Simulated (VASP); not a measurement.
CrTe (relaxed from the CsCl type structure, space group Pm-3m): computed properties

Method: PBEsol GGA, VASP's PBE PAW potentials (set 64) (plane waves; VASP 6.6.1).

- space group: Pm-3m (221)
- cell: a = b = c = 3.4382 Å, α = β = γ = 90.00°
- volume per atom: 20.32 Å³/atom
- band gap (over mesh and band path): none (metal, semimetal or under 0.01 eV)
- cell moment: 3.73 μB
- density: 7.34 g/cm³

```
CELL_PARAMETERS angstrom
      3.43817     0.00000     0.00000
      0.00000     3.43817     0.00000
      0.00000     0.00000     3.43817
ATOMIC_POSITIONS crystal
  Cr 0.00000 0.00000 0.00000
  Te 0.50000 0.50000 0.50000
```
Starting moments (μB, in the order of the record's atoms Cr Te): 3.6 -0.2.

Unless said otherwise, spin-orbit coupling is left out, though it shifts the bands of the heavy elements here.

The structure was generated: CrTe was put into the CsCl type type (Pm-3m), which need not be its known phase. It was relaxed first, which changed the volume by -13 %. Symmetry was kept, so distortions that lower it aren't found.
